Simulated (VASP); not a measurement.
Consider the following.

```xyz
3
Lattice="1.8868 -3.2680 0.0000 1.8868 3.2680 0.0000 0.0000 0.0000 7.2592" Properties=species:S:1:pos:R:3 pbc="T T T"
Sn     0.0000     0.0000     0.0000
Se     1.8868     1.0893     1.5586
Se     1.8868    -1.0893     5.7006
```

Calculation: TPSS meta-GGA, VASP's PBE PAW potentials (set 64) (plane waves; VASP). Settings: 520 eV cut-off, 7×7×3 Γ-centred mesh, Gaussian smearing of 0.050 eV, potentials Sn_d Se.

Without a dispersion term in the relaxation, distances and binding between the weakly bound layers, chains or molecules are unreliable, and so is what depends on them.

### Question
The ions and cell shape at fixed volume are relaxed. Which structure does the run end with?

### Answer

```xyz
3
Lattice="1.9226 -3.3300 0.0000 1.9226 3.3300 0.0000 0.0000 0.0000 6.9914" Properties=species:S:1:pos:R:3 pbc="T T T"
Sn     0.0000     0.0000     0.0000
Se     1.9226     1.1100     1.5933
Se     1.9226    -1.1100     5.3982
```
Space group P-3m1 (164), at a tolerance of 0.03 Å.

### Question
How much energy does the relaxation gain?

### Answer
The energy (σ→0) changes by -19.7 meV/atom, in 5 ionic steps.

```tsv
step	E(σ→0) (eV)	max force (eV/Å)	pressure (GPa)	volume (Å³)
1	-36.4195	0.624	3.70	89.52
2	-36.4479	0.312	2.58	89.52
3	-36.4587	0.039	1.33	89.52
4	-36.4731	0.014	0.79	89.52
5	-36.4787	0.009	0.22	89.52
```

The compound is SnSe2 in the 1T layered structure. This cell is one point of a volume scan, at 0.94 of the reference volume. Symmetry was kept, so distortions that lower it aren't found.
